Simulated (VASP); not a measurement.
# Sb2PbICl in VASP: notebook

Runs on Sb2PbICl. Level: PBE+D3(BJ). Tasks: single point.

Program: VASP 6.6.1. These are calculated values, not measurements. Logs are shortened: lines on timing, memory, paths and dates and some standing lists are left out, and cuts for length are marked.

**1. The cell of the first run**

The cell holds a slab with vacuum, 5 atoms: a = 4.228 Å, b = 4.228 Å, c = 26.215 Å, α = 90.00°, β = 90.00°, γ = 120.00°.

**2. Single point, PBE+D3(BJ)**

Contents of INCAR:

```
ALGO     = Normal         # electronic algorithm
DIPOL    = 0.5 0.5 0.500
EDIFF    = 1E-6           # SCF threshold, eV
EFIELD   = -0.2         
ENCUT    = 520            # plane-wave cutoff, eV
GGA      = PE             # functional
IDIPOL   = 3            
ISIF     = 2              # what is computed and relaxed
ISMEAR   = -1             # smearing method
IVDW     = 12             # dispersion correction
LASPH    = True           # aspherical terms in the spheres
LCHARG   = False          # write CHGCAR
LDIPOL   = True         
LREAL    = False          # projectors in reciprocal space
LWAVE    = False          # write WAVECAR
NBANDS   = 27             # bands
NELM     = 80             # most SCF steps
PREC     = Accurate       # precision mode
SIGMA    = 0.05           # smearing width, eV
```

Contents of KPOINTS:

```
k-points
0
Gamma
  12 12 1
```

Contents of POSCAR:

```
Sb2PbICl
1.0
    4.2276741522      0.0000000000      0.0000000000
   -2.1138370761      3.6612732147      0.0000000000
    0.0000000000      0.0000000000     26.2154930870
I Pb Cl Sb
1 1 1 2
Direct
    0.6666666667      0.3333333333      0.3433084386
    0.0000000000      0.0000000000      0.4226703524
    0.3333333333      0.6666666667      0.4821708973
    0.6666666667      0.3333333333      0.5960591215
    0.3333333333      0.6666666667      0.6566915614
```

Potentials or basis: VASP PAW PBE potentials, release 64 (I, Pb_d, Cl, Sb).

The run is started by

```bash
$ cat potpaw_PBE.64/I/POTCAR potpaw_PBE.64/Pb_d/POTCAR potpaw_PBE.64/Cl/POTCAR potpaw_PBE.64/Sb/POTCAR > POTCAR
$ mpirun -np 1 vasp_std > vasp.out
```

OUTCAR:

```text
EDIFF = 1E-6
   ENCUT = 520
   GGA = PE
   ISIF = 2
   ISMEAR = -1
   IVDW = 12
   LASPH = True
   LREAL = False
   NELM = 80
   PREC = Accurate
 IVDW          = 12

 ion  position               nearest neighbor table
   1  0.667  0.333  0.343-   2 3.21   2 3.21   2 3.21
   2  0.000  0.000  0.423-   3 2.90   3 2.90   3 2.90   1 3.21   1 3.21   1 3.21
   3  0.333  0.667  0.482-   2 2.90   2 2.90   2 2.90
   4  0.667  0.333  0.596-   5 2.91   5 2.91   5 2.91
   5  0.333  0.667  0.657-   4 2.91   4 2.91   4 2.91

  LATTYP: Found a hexagonal cell.
 ALAT       =     4.2276741522
 C/A-ratio  =     6.2009256492

  Lattice vectors:

 A1 = (   4.2276741522,   0.0000000000,   0.0000000000)
 A2 = (  -2.1138370761,   3.6612732147,   0.0000000000)
 A3 = (   0.0000000000,   0.0000000000,  26.2154930870)

Analysis of symmetry for initial positions (statically):
=====================================================================
 Subroutine PRICEL returns:
 Original cell was already a primitive cell.

 Routine SETGRP: Setting up the symmetry group for a
 hexagonal supercell.

 Subroutine GETGRP returns: Found  6 space group operations
 (whereof  6 operations were pure point group operations)
 out of a pool of 24 trial point group operations.

The static configuration has the point symmetry C_3v.

Analysis of symmetry for dynamics (positions and initial velocities):
=====================================================================
 An external electric field (EFIELD) may reduce the allowed symmetry operations
 Subroutine PRICEL returns:
 Original cell was already a primitive cell.

 Routine SETGRP: Setting up the symmetry group for a
 hexagonal supercell.

 Subroutine GETGRP returns: Found  6 space group operations
 (whereof  6 operations were pure point group operations)
 out of a pool of 24 trial point group operations.

The dynamic configuration has the point symmetry C_3v.

 Subroutine INISYM returns: Found  6 space group operations
 (whereof  6 operations are pure point group operations),
 and found     1 'primitive' translations

----------------------------------------------------------------------------------------

                                     Primitive cell

  volume of cell :     405.7810

  direct lattice vectors                    reciprocal lattice vectors
     4.227674152  0.000000000  0.000000000     0.236536678  0.136564515  0.000000000
    -2.113837076  3.661273215  0.000000000     0.000000000  0.273129030  0.000000000
     0.000000000  0.000000000 26.215493087     0.000000000  0.000000000  0.038145382

  length of vectors
     4.227674152  4.227674152 26.215493087     0.273129030  0.273129030  0.038145382

  position of ions in fractional coordinates (direct lattice)
     0.666666667  0.333333333  0.343308439
     0.000000000  0.000000000  0.422670352
     0.333333333  0.666666667  0.482170897
     0.666666667  0.333333333  0.596059121
     0.333333333  0.666666667  0.656691561

  ion indices of the primitive-cell ions
   primitive index   ion index
                 1           1
                 2           2
                 3           3
                 4           4
                 5           5

----------------------------------------------------------------------------------------

 KPOINTS: k-points

Automatic generation of k-mesh.
 Grid dimensions read from file:
 generate k-points for:   12   12    1

 Generating k-lattice:

  Cartesian coordinates                     Fractional coordinates (reciprocal lattice)
     0.019711390  0.011380376  0.000000000     0.083333333 -0.000000000  0.000000000
     0.000000000  0.022760752  0.000000000     0.000000000  0.083333333  0.000000000
     0.000000000  0.000000000  0.038145382     0.000000000  0.000000000  1.000000000

  Length of vectors
     0.022760752  0.022760752  0.038145382

  Shift w.r.t. Gamma in fractional coordinates (k-lattice)
     0.000000000  0.000000000  0.000000000

 Subroutine IBZKPT returns following result:
 ===========================================

 Found     19 irreducible k-points:

 Following reciprocal coordinates:
            Coordinates               Weight
  0.000000  0.000000  0.000000      1.000000
  0.083333  0.000000  0.000000      6.000000
  0.166667  0.000000  0.000000      6.000000
  0.250000 -0.000000  0.000000      6.000000
  0.333333  0.000000  0.000000      6.000000
  0.416667 -0.000000  0.000000      6.000000
[... 11 lines left out ...]
  0.333333  0.250000  0.000000     12.000000
  0.333333  0.333333  0.000000      2.000000
   k-points           NKPTS =     19   k-points in BZ     NKDIM =     19   number of bands    NBANDS=     27
   number of dos      NEDOS =    301   number of ions     NIONS =      5
   total plane-waves  NPLWV = 200704
   dimension x,y,z NGX =    32 NGY =   32 NGZ =  196
   dimension x,y,z NGXF=    64 NGYF=   64 NGZF=  392
   ions per type =               1   1   1   2
   NGX,Y,Z   is equivalent  to a cutoff of  12.58, 12.58, 12.43 a.u.
   NGXF,Y,Z  is equivalent  to a cutoff of  25.17, 25.17, 24.86 a.u.
 SYSTEM =  unknown system
   PREC   = accura    normal or accurate (medium, high low for compatibility)
   ISTART =      0    job   : 0-new  1-cont  2-samecut
   ICHARG =      2    charge: 1-file 2-atom 10-const
   ISPIN  =      1    spin polarized calculation?
   LNONCOLLINEAR =      F non collinear calculations
   LSORBIT =      F    spin-orbit coupling
   LASPH  =      T    aspherical Exc in radial PAW
   ENCUT  =  520.0 eV  38.22 Ry    6.18 a.u.   7.86  7.86 48.74*2*pi/ulx,y,z
   NELM   =     80;   NELMIN=  2; NELMDL= -5     # of ELM steps
   EDIFF  = 0.1E-05   stopping-criterion for ELM
   LREAL  =      F    real-space projection
   EDIFFG = 0.1E-04   stopping-criterion for IOM
   NSW    =      0    number of steps for IOM
   IBRION =     -1    ionic relax: 0-MD 1-quasi-New 2-CG
   NFREE  =      0    steps in history (QN), initial steepest desc. (CG)
   ISIF   =      2    stress and relaxation
   ISYM   =      2    0-nonsym 1-usesym 2-fastsym
   POTIM  = 0.5000    time-step for ionic-motion
   TEBEG  =    0.0;   TEEND  =   0.0 temperature during run
   PSTRESS=    0.0 pullay stress
   NELECT =      38.0000    total number of electrons
   NUPDOWN=      -1.0000    fix difference up-down
   EMIN   =  10.00;   EMAX   =-10.00  energy-range for DOS
   EFERMI =   0.00;   METHOD = LEGACY
   ISMEAR =    -1;   SIGMA  =   0.05  broadening in eV -4-tet -1-fermi 0-gaus
   EFERMI_NEDOS =   21; number of points for ismear=-14 and -15
   IALGO  =     38    algorithm
   IMIX   =      4    mixing-type and parameters
     AMIX     =   0.40;   BMIX     =  1.00
     AMIX_MAG =   1.60;   BMIX_MAG =  1.00
  volume/ion in A,a.u.               =      81.16       547.67
  Fermi-wavevector in a.u.,A,eV,Ry     =   0.743428  1.404875  7.519735  0.552685
  Thomas-Fermi vector in A             =   1.838541
   LORBIT       =      0    0 simple, 1 ext, 2 COOP (PROOUT), +10 PAW based schemes
   GGA     = PE    functional components
   LHFCALC =     F    Hartree Fock is set to
   AEXX    =    0.0000 exact exchange contribution
   IVDW    =    12    specifies the selected vdW correction
   LEPSILON=     F    determine dielectric tensor
   LRPA    =     F    only Hartree local field effects (RPA)
 non-spin polarized calculation
  energy-cutoff  :      520.00
  volume of cell :      405.78
 maximum number of plane-waves:     10979
 NGX is ok and might be reduce to    32
   NGX = 15   NGY = 15   NGZ = 97

 dipolmoment           0.000000      0.000000      0.000011 electrons x Angstroem

 number of electron      38.0000001 magnetization

 dipolmoment           0.000000      0.000000     -0.126648 electrons x Angstroem

 Free energy of the ion-electron system (eV)
  ---------------------------------------------------
  ext. energy  EPLUGINS =         0.00000000
  ---------------------------------------------------
  free energy    TOTEN  =       -17.56377950 eV

  energy without entropy =      -17.56377778  energy(sigma->0) =      -17.56377864

 E-fermi :  -0.1405     XC(G=0):  -4.1107

 val. band max:       -0.7407115303   @ k =   0.0833   0.0000   0.0000
 cond. band min:       0.3709136499   @ k =   0.0000   0.0000   0.0000
 fundamental gap:      1.1116251802
 Fermi energy:        -0.1405216298

 k-point     1 :       0.0000    0.0000    0.0000
  band No.  band energies     occupation
      1     -18.5285      2.00000
      2     -18.5285      2.00000
      3     -18.5003      2.00000
      4     -18.4820      2.00000
      5     -18.4820      2.00000
      6     -16.8423      2.00000
[... 19 lines left out ...]
     26       2.6670      0.00000
     27       3.5534      0.00000

 k-point     2 :       0.0833    0.0000    0.0000
  band No.  band energies     occupation
      1     -18.5349      2.00000
      2     -18.5255      2.00000
      3     -18.4983      2.00000
      4     -18.4858      2.00000
      5     -18.4824      2.00000
      6     -16.8172      2.00000
[... 19 lines left out ...]
     26       2.7678      0.00000
     27       3.6487      0.00000

 k-point     3 :       0.1667    0.0000    0.0000
  band No.  band energies     occupation
      1     -18.5549      2.00000
      2     -18.5175      2.00000
      3     -18.4969      2.00000
      4     -18.4890      2.00000
      5     -18.4832      2.00000
      6     -16.7479      2.00000
[... 19 lines left out ...]
     26       3.0048      0.00000
     27       3.8711      0.00000

 k-point     4 :       0.2500   -0.0000    0.0000
  band No.  band energies     occupation
      1     -18.5845      2.00000
      2     -18.5074      2.00000
      3     -18.5027      2.00000
      4     -18.4833      2.00000
      5     -18.4818      2.00000
      6     -16.6518      2.00000
[... 19 lines left out ...]
     26       3.3356      0.00000
     27       4.0548      0.00000

 k-point     5 :       0.3333    0.0000    0.0000
  band No.  band energies     occupation
      1     -18.6141      2.00000
      2     -18.5078      2.00000
      3     -18.5000      2.00000
      4     -18.4807      2.00000
      5     -18.4738      2.00000
      6     -16.5537      2.00000
[... 19 lines left out ...]
     26       3.5942      0.00000
     27       3.9636      0.00000

 k-point     6 :       0.4167   -0.0000    0.0000
  band No.  band energies     occupation
      1     -18.6353      2.00000
      2     -18.5112      2.00000
      3     -18.4976      2.00000
      4     -18.4758      2.00000
      5     -18.4678      2.00000
      6     -16.4803      2.00000
[... 294 lines left out ...]
      1     -18.6311      2.00000
      2     -18.5149      2.00000
      3     -18.5053      2.00000
      4     -18.4794      2.00000
      5     -18.4666      2.00000
      6     -16.4275      2.00000
[... 19 lines left out ...]
     26       4.0776      0.00000
     27       5.0956      0.00000

 k-point    17 :       0.2500    0.2500    0.0000
  band No.  band energies     occupation
      1     -18.6189      2.00000
      2     -18.5214      2.00000
      3     -18.5002      2.00000
      4     -18.4867      2.00000
      5     -18.4670      2.00000
      6     -16.4509      2.00000
[... 19 lines left out ...]
     26       4.5845      0.00000
     27       4.9503      0.00000

 k-point    18 :       0.3333    0.2500    0.0000
  band No.  band energies     occupation
      1     -18.6219      2.00000
      2     -18.5277      2.00000
      3     -18.4983      2.00000
      4     -18.4854      2.00000
      5     -18.4673      2.00000
      6     -16.4127      2.00000
[... 19 lines left out ...]
     26       4.8499      0.00000
     27       5.2917      0.00000

 k-point    19 :       0.3333    0.3333    0.0000
  band No.  band energies     occupation
      1     -18.6187      2.00000
      2     -18.5343      2.00000
      3     -18.4914      2.00000
      4     -18.4907      2.00000
      5     -18.4679      2.00000
      6     -16.3983      2.00000
[... 19 lines left out ...]
     26       5.3128      0.00000
     27       5.6113      0.00000

------------------------ aborting loop because EDIFF is reached ----------------------------------------

 vacuum level on the upper side and lower side of the slab       (xc-potential included)         1.675        -2.008

 Edisp (eV)   -1.28205

 E8    (eV) :    -0.5993

  FORCE on cell =-STRESS in cart. coord.  units (eV):
  Direction    XX          YY          ZZ          XY          YZ          ZX
  --------------------------------------------------------------------------------------
  -------------------------------------------------------------------------------------
  Total       0.02029     0.02029     0.08310    -0.00000    -0.00000     0.00000
  in kB       0.08012     0.08012     0.32810    -0.00000    -0.00000     0.00000
  external pressure =        0.16 kB  Pullay stress =        0.00 kB

 VOLUME and BASIS-vectors are now :
 -----------------------------------------------------------------------------
  energy-cutoff  :      520.00
  volume of cell :      405.78
      direct lattice vectors                 reciprocal lattice vectors
     4.227674152  0.000000000  0.000000000     0.236536678  0.136564515  0.000000000
    -2.113837076  3.661273215  0.000000000     0.000000000  0.273129030  0.000000000
     0.000000000  0.000000000 26.215493087     0.000000000  0.000000000  0.038145382

 POSITION                                       TOTAL-FORCE (eV/Angst)
 -----------------------------------------------------------------------------------
      2.11384      1.22042      9.00000        -0.000000      0.000000     -0.041285
      0.00000      0.00000     11.08051         0.000000     -0.000000      0.085584
     -0.00000      2.44085     12.64035        -0.000000      0.000000     -0.044225
      2.11384      1.22042     15.62598         0.000000     -0.000000     -0.078098
     -0.00000      2.44085     17.21549         0.000000     -0.000000      0.078024
 -----------------------------------------------------------------------------------
    total drift:                                0.000000     -0.000000      0.000548

  FREE ENERGIE OF THE ION-ELECTRON SYSTEM (eV)
  ---------------------------------------------------
  free  energy   TOTEN  =       -18.8458310365 eV

  energy  without entropy=      -18.8458293173  energy(sigma->0) =      -18.84583018

 vacuum level on the upper side and lower side of the slab         5.652         1.996
```

It took 4.5 min on 1 thread of Intel Xeon Platinum 8259CL at 2.50GHz (Skylake/Cascade Lake), shared host; peak memory 0.65 GiB.

Results:

| Quantity | Value |
| --- | --- |
| Free energy | -18.8458 eV |
| Largest force | 0.086 eV/Å |
| Band gap on the k mesh | 1.11 eV (least direct gap 1.12 eV) |
| Dispersion energy per atom | -0.256 eV |

Forces on the atoms (eV/Å):
```
I    0.000  0.000 -0.041
Pb   0.000  0.000  0.086
Cl   0.000  0.000 -0.044
Sb   0.000  0.000 -0.078
Sb   0.000  0.000  0.078
```

Caveat: spin-orbit coupling is left out, which moves the levels of the heavy elements.

**3. Single point, PBE+D3(BJ)**

Contents of INCAR:

```
SYSTEM = Sb2PbICl
PREC     = Accurate       ! precision mode
ENCUT    = 520            ! plane-wave cutoff, eV
EDIFF    = 1E-7           ! SCF threshold, eV
ISMEAR   = -1             ! smearing method
SIGMA    = 0.05           ! smearing width, eV
LREAL    = .False.        ! projectors in reciprocal space
LASPH    = .True.         ! aspherical terms in the spheres
NELM     = 80             ! most SCF steps
ALGO     = Normal         ! electronic algorithm
ISIF     = 2              ! what is computed and relaxed
LWAVE    = .False.        ! write WAVECAR
LCHARG   = .False.        ! write CHGCAR
LDIPOL   = .True.       
IDIPOL   = 3            
DIPOL    = 0.5 0.5 0.500
GGA      = PE             ! functional
IVDW     = 12             ! dispersion correction
NBANDS   = 27             ! bands
EFIELD   = -0.35
```

Contents of KPOINTS:

```
regular mesh
0
Gamma
  12 12 1
  0 0 0
```

POSCAR is that of step 2.

Potentials or basis: VASP PAW PBE potentials, release 64 (I, Pb_d, Cl, Sb).

The run is started by

```bash
$ cat potpaw_PBE.64/I/POTCAR potpaw_PBE.64/Pb_d/POTCAR potpaw_PBE.64/Cl/POTCAR potpaw_PBE.64/Sb/POTCAR > POTCAR
$ mpirun -np 1 vasp_std > vasp.out
```

It took 5.6 min on 1 thread of Intel Xeon Platinum 8259CL at 2.50GHz (Skylake/Cascade Lake), shared host; peak memory 0.65 GiB.

The run converged. Its results:

```
Free energy                : -18.8743 eV
Largest force              : 0.145 eV/Å
Band gap on the k mesh     : 1.01 eV (least direct gap 1.02 eV)
Dispersion energy per atom : -0.256 eV
```

Forces on the atoms (eV/Å):
```
I    0.000  0.000 -0.073
Pb   0.000  0.000  0.145
Cl   0.000  0.000 -0.074
Sb   0.000  0.000 -0.079
Sb   0.000  0.000  0.080
```

Levels at points of the mesh, in eV from the valence-band top:
```
           k point  band 15  band 16  band 17  band 18  band 19  band 20  band 21  band 22  band 23  band 24
(0.00, 0.00, 0.00)    -2.21    -2.21    -0.11    -0.11    -0.01     1.01     1.50     2.26     2.26     2.73
(0.50, 0.00, 0.00)    -3.00    -2.78    -2.43    -1.51    -1.09     1.23     1.68     2.31     2.50     3.00
```

Caveat: spin-orbit coupling is left out, which moves the levels of the heavy elements.
